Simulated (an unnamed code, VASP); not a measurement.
# Ta2NF2: VASP beside the unnamed code, part 2 of 2

One calculation is typed for both programs; each brings its own data sets. How far apart do they land? Of the first pair: The structure shown is the start of the unnamed-code relaxation below; VASP solves that cell, so the two are compared at the walk's first step.

VASP 6.6.1 and the unnamed code.

So far. Step 3 (VASP: single point, PBE, start cell, pair 1): The run ends at a pressure of 3.90 GPa, with forces up to 3.7 eV/Å. Step 6 (VASP: single point, PBE, relaxed cell, pair 2): The run ends at a pressure of 0.07 GPa, with forces up to 0.040 eV/Å.

## 7. Side by side

What differs besides the data sets and the points named for the pairs above, as far as they apply: the data sets hold 45 valence electrons in the unnamed code (on its default PAW (the set named soft_2) files) and 41 in VASP. Total energies have different zeros and are not compared.

The largest component of a force difference here is 40 meV/Å. Where the cell holds vacuum, a pressure given here is an average over it and none of the material.

## 8. The unnamed code: relaxation, PBE

The two programs are compared at the cell with which this relaxation starts, whose forces are those of its first step.

The structure compared here is the start of the unnamed-code relaxation; VASP solves that cell, so the two are compared at the walk's first step.

File input.yaml:

```yaml
crystal:
  lattice:
    - [3.3106508403, 0.0, 0.0]
    - [-1.6553254202, 2.8671077308, 0.0]
    - [0.0, 0.0, 33.2]
  atoms:
    - { symbol: "N", position: [0.0, 0.0, 0.3012048193] }
    - { symbol: Ta, position: [0.3333333333, 0.6666666667, 0.3309005051] }
    - { symbol: Ta, position: [0.6666666667, 0.3333333333, 0.2715091335] }
    - { symbol: F, position: [0.6666666667, 0.3333333333, 0.3708589788] }
    - { symbol: F, position: [0.3333333333, 0.6666666667, 0.2315506598] }
  periodic: [true, true, false]
kpoints:
  mp_grid: { grid: [12, 12, 1] }
hamiltonian:
  xc: pbe
scf:
  occupations: { method: gaussian, width: 0.1 }
output:
  forces: true
  stress: true
  eigenvalues: true
  write_density: true
  write_potential: true
  elf: true
  volumetric_format: npy
relax:
  adjacent_minimum: "off"
  f_tol: 0.005
  max_steps: 80
  cell: { stress_2d_tol: 0.02 }
```

Started as:

```
dft run input.yaml --threads 8 --pin off --max-ram 14336MiB --backend cpu --events-out ev --progress --plain --runs-dir out
```

Numbers of over 12 decimals in the logs are rounded to 6 here.

Log:

```text
[...]
Crystal: 5 atoms, lattice volume = 315.134 Å³
Basis set: ecut = 420 eV, 6291 PW (Γ), exchange–correlation on 48×48×450 points (8 copies of the dense FFT grid, shifted against one another)
Bands: 28, of which v1, the nominal top of the filled ones, is band 23 counted from 1 (22 counted from 0)
Symmetry: 12 space group operations
[...]
k-points: 19 of 144
[...]
cell:  # Å, volume = 313.9324 Å³
    - [3.304332, 2.8812407825971496e-11, 0]
    - [-1.652166, 2.861636, 0]
    - [0, 0, 33.2]
  atoms:
    - { symbol: N, position: [0, 0, 0.3012048193] }
    - { symbol: Ta, position: [0.333333, 0.666667, 0.331031] }
    - { symbol: Ta, position: [0.666667, 0.333333, 0.271379] }
    - { symbol: F, position: [0.666667, 0.333333, 0.371135] }
    - { symbol: F, position: [0.333333, 0.666667, 0.231275] }
[key lines of the parts left out:]
SCF converged after 5 iterations
Free energy (F): -21867.247958 eV
Fermi energy:    -3.655773 eV
P = ½ c Tr σ = 0.0005 N/m
```

Elapsed: 15 s, on 8 threads of Arm Neoverse V2, shared host; peak memory 0.89 GiB.

## 9. VASP: single point, PBE, start cell, pair 3

The same cell, functional, mesh and smearing now go to VASP, with its own data sets.

File INCAR:

```
SYSTEM = Ta2NF2
PREC = Accurate
ENCUT = 520
EDIFF = 1E-06
NELM = 120
ISMEAR = 0
SIGMA = 0.1
LREAL = .FALSE.
ALGO = Normal
GGA = PE
NBANDS = 26
LASPH = .TRUE.
LORBIT = 11
LWAVE = .FALSE.
LCHARG = .FALSE.
ISIF = 2
LDIPOL = .TRUE.
IDIPOL = 3
DIPOL = 0.5 0.5 0.301
LVHAR = .TRUE.
GGA_COMPAT = .FALSE.
NELMDL = -8
KPAR = 2
```

File POSCAR:

```
Ta2NF2
1.0
    3.3106510000      0.0000000000      0.0000000000
   -1.6553250000      2.8671080000      0.0000000000
    0.0000000000      0.0000000000     33.2000000000
N Ta F
1 2 2
Direct
    0.0000000000      0.0000000000      0.3012048193
    0.3333331745      0.6666665504      0.3309005120
    0.6666665234      0.3333334496      0.2715091265
    0.6666665234      0.3333334496      0.3708589759
    0.3333331745      0.6666665504      0.2315506627
```

File KPOINTS:

```
Automatic mesh
0
Gamma
12 12 1
0 0 0
```

The projector-augmented-wave data sets are N, Ta_pv and F (PBE family, release 64).

Started as:

```
mpirun -np 2 vasp_std
```

Log:

```text
[... set-up lines as in an earlier step ...]
 entering main loop
       N       E                     dE             d eps       ncg     rms          rms(c)
DAV:   1     0.381309981410E+03    0.38131E+03   -0.20016E+04  1204   0.123E+03
DAV:   2    -0.714413322050E+00   -0.38202E+03   -0.37573E+03  1308   0.313E+02
DAV:   3    -0.474424248155E+02   -0.46728E+02   -0.46323E+02  1214   0.111E+02
DAV:   4    -0.485962182070E+02   -0.11538E+01   -0.11438E+01  1296   0.185E+01
[...]
DAV:  24    -0.431852232775E+02   -0.24674E-05   -0.10887E-07   742   0.125E-03    0.254E-04
DAV:  25    -0.431852242929E+02   -0.10154E-05   -0.38776E-08   694   0.603E-04    0.864E-05
DAV:  26    -0.431852246511E+02   -0.35812E-06   -0.14412E-08   654   0.430E-04
   1 F= -.43185225E+02 E0= -.43180263E+02  d E =-.992307E-02
```

From OUTCAR (step 9):

```text
  Total        0.0571883      0.0571883      0.3202047      0.0000000     -0.0000000      0.0000000
  in kB        0.2907517      0.2907517      1.6279561      0.0000001     -0.0000000      0.0000000
  external PRESSURE =       0.7364865 kB  Pullay stress =       0.0000000 kB

 POSITION                                       TOTAL-FORCE (eV/Angst)
 -----------------------------------------------------------------------------------
      0.00000      0.00000     10.00000         0.000000     -0.000000     -0.000000
     -0.00000      1.91140     10.98590         0.000000      0.000000      0.120507
      1.65532      0.95570      9.01410        -0.000000     -0.000000     -0.120507
      1.65532      0.95570     12.31252        -0.000000     -0.000000      0.043055
     -0.00000      1.91140      7.68748         0.000000      0.000000     -0.043055
 -----------------------------------------------------------------------------------
    total drift:                                0.002041      0.000000      0.000197

  FREE ENERGIE OF THE ION-ELECTRON SYSTEM (eV)
  ---------------------------------------------------
  free  energy   TOTEN  =       -43.1852246511 eV

  energy  without entropy=      -43.1753015764  energy(sigma->0) =      -43.18026311

[... 3 further parts left out ...]
[key lines of the parts left out:]
E-fermi :  -1.6985
```

The run ends at a pressure of 0.07 GPa, with forces up to 0.12 eV/Å.

## 10. Side by side

What differs besides the data sets and the points named for the pairs above, as far as they apply: the data sets hold 45 valence electrons in the unnamed code (on its default PAW (the set named soft_2) files) and 41 in VASP; the cutoff is 420 eV in the unnamed code and 520 eV in VASP. Total energies have different zeros and are not compared.

Forces (eV/Å; atoms numbered as in POSCAR):

```
atom       unnamed x, y, z          VASP x, y, z
  N1   0.000, 0.000, 0.000   0.000, 0.000, 0.000
 Ta2   0.000, 0.000, 0.079   0.000, 0.000, 0.121
 Ta3  0.000, 0.000, -0.079  0.000, 0.000, -0.121
  F4   0.000, 0.000, 0.023   0.000, 0.000, 0.043
  F5  0.000, 0.000, -0.023  0.000, 0.000, -0.043
```

The forces differ by 17 meV/Å r.m.s., which is 36.4 % of the r.m.s. force of 0.047 eV/Å (both taken over all components). Where the cell holds vacuum, a pressure given here is an average over it and none of the material.

## 11. Summary of results

| Property | Result |
| --- | --- |
| r.m.s. force difference (single point, PBE, start cell, pair 1) | 1.0 % of the r.m.s. force |
| r.m.s. force difference (single point, PBE, relaxed cell, pair 2) | 16 meV/Å |
| r.m.s. force difference (single point, PBE, start cell, pair 3) | 17 meV/Å |

In words: The r.m.s. force difference is 17 meV/Å (single point, PBE, start cell, pair 3), beyond the 12 meV/Å picked in this series as the mark of a large difference. The data sets hold unlike numbers of valence electrons (45 in the unnamed code and 41 in VASP), so part of the differences may come from the potentials. What causes the difference of the single point, PBE, relaxed cell, pair 2 pair stays open here. What causes the difference of the single point, PBE, start cell, pair 3 pair stays open here. 3 further pairs of this series are not shown here. How closely two codes agree says nothing of how well the functional describes the real material.

[Lines on the potential files, build, host, timing and source positions are cut from VASP's logs without a mark.]

[Logs are printed without paths, hosts, clocks, repeated set-up lines and the standing remarks that a program may print on its own settings, such as how far it seeks lower states.]

[Hosts, paths, dates, database ids (printed as entryN), source tags and the programs' standing remarks are cut or masked in the printed files.]

[VASP runs that did not converge can be left out without a line of their own.]
